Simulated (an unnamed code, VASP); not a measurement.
# RbP3: VASP beside the unnamed code

```xyz
8
Lattice="6.1030 0.0000 0.0000 0.0000 6.1030 0.0000 0.0000 0.0000 6.1030" Properties=species:S:1:pos:R:3 pbc="T T T"
Rb    0.0000    0.0000    0.0000
Rb    3.0515    3.0515    3.0515
P     1.5258    0.0000    3.0515
P     3.0515    4.5773    0.0000
P     4.5773    0.0000    3.0515
P     3.0515    1.5258    0.0000
P     0.0000    3.0515    4.5773
P     0.0000    3.0515    1.5258
```

Change from the starting cell: species swapped into the Zr3Hg type (Pm-3n, No. 223).

Alike in both runs: task relaxation of cell and atoms; functional PBE; k mesh 4 × 4 × 4; occupations gaussian, width 0.1 eV; no spin polarisation.

|  | VASP | unnamed code |
| --- | --- | --- |
| version | VASP 6.6.1 | unnamed code |
| potentials or method | VASP PAW PBE potentials, release 64 (Rb_sv, P) | scalar-relativistic, plane waves, PAW |
| plane-wave cutoff (eV) | 600 | 420 |
| valence electrons in the cell | 48 | 48 |

|  | VASP | unnamed code | unnamed code less VASP |
| --- | --- | --- | --- |
| gap on the k mesh at the Fermi level, each at its own relaxed structure (eV) | none | none | - |
| relaxed volume (Å³/atom) | 22.00 | 22.05 | +0.052 |
| relaxed cell length with the largest relative difference (Å) | 5.604 | 5.609 | +0.0045 |
| energy change over the relaxation (meV/atom) | -152 | -154 | -2.5 |

A gap of «none» marks a metal or a gap that the smearing closes.

Caveats: the volume moved by over 15 % (VASP).

Run times:

- unnamed code: 32 s of wall time on 1 thread of an Arm Neoverse V1, started by `dft run input.yaml --threads 1 --pin off --max-ram 2048MiB --backend cpu --events-out ev --progress --plain --runs-dir out`.

Each time is that of a single run on a host shared with other jobs, which can slow it. The unnamed code's time covers its whole relaxation, of 5 steps. The unnamed code was a development build.
